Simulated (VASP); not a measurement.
# Ca2SnPt2: single point with PBE

The system is Ca2SnPt2.

```xyz
10
Lattice="4.8099 2.9177 -0.0378 4.8837 -3.0437 0.1381 1.5932 0.2195 -7.9700" Properties=species:S:1:pos:R:3 pbc="T T T"
Pt    2.9595    0.9705   -8.0635
Pt    9.1286    0.7018   -3.7930
Pt    8.3442   -0.9028   -0.0741
Pt    6.9641    2.1996   -4.0136
Sn    6.0647   -2.1039   -5.6706
Sn    5.2536    2.0700   -2.1552
Ca    4.2932    1.0635   -5.1623
Ca    7.5872    0.7394   -6.9973
Ca    6.6931   -0.7087   -2.4609
Ca    3.6396   -0.9164   -1.1690
```

The cell was built by a generator and needn't be a form met in nature.

```json
{
 "Program": "VASP 6.6.1",
 "Task": "single point",
 "Functional": "PBE",
 "Potentials or basis": "VASP PAW PBE potentials, release 64 (Pt, Sn_d, Ca_sv)",
 "Cutoff": "520 eV",
 "k mesh": "3 × 3 × 2",
 "Occupations": "gaussian, width 0.1 eV",
 "Spin": "no spin polarisation"
}
```

```json
{
  "Pressure": "3.4 GPa",
  "Largest force": "1.980 eV/Å",
  "Band gap on the k mesh": "none (metal or under the smearing width)"
}
```

Forces on the atoms (eV/Å):
```
Pt  -1.609 -0.715  0.424
Pt  -0.504  0.489 -0.117
Pt   1.478  0.524  1.209
Pt   0.657 -0.311 -0.820
Sn   0.232  0.401 -1.821
Sn  -0.834 -0.076  1.363
Ca   0.355 -0.548 -0.250
Ca  -0.025  0.718  0.831
Ca   0.512 -0.674 -0.995
Ca  -0.262  0.192  0.175
```

Stress tensor (GPa, compression positive):
```
 5.57  2.08 -2.60
 2.08  0.33  0.50
-2.60  0.50  4.25
```

Levels at points of the mesh, in eV from the Fermi level:
```
           k point  band 52  band 53  band 54  band 55  band 56  band 57
(0.00, 0.00, 0.00)    -0.42    -0.30    -0.18     0.00     0.58     0.68
(0.00, 0.00, 0.50)    -0.51    -0.30    -0.07     0.16     0.55     0.70
```

Wall time 9.8 min on 1 thread of Intel(R) Xeon(R) Platinum 8488C (Sapphire Rapids), on a shared host, peak memory 0.43 GiB.

Caveat: the k mesh is coarse (spacing up to 0.42 Å⁻¹), so the values aren't converged; forces of over 1 eV/Å show positions far from the minimum, so gaps and moduli don't describe the material at rest. Spin-orbit coupling is left out, which matters for the levels of Pt.
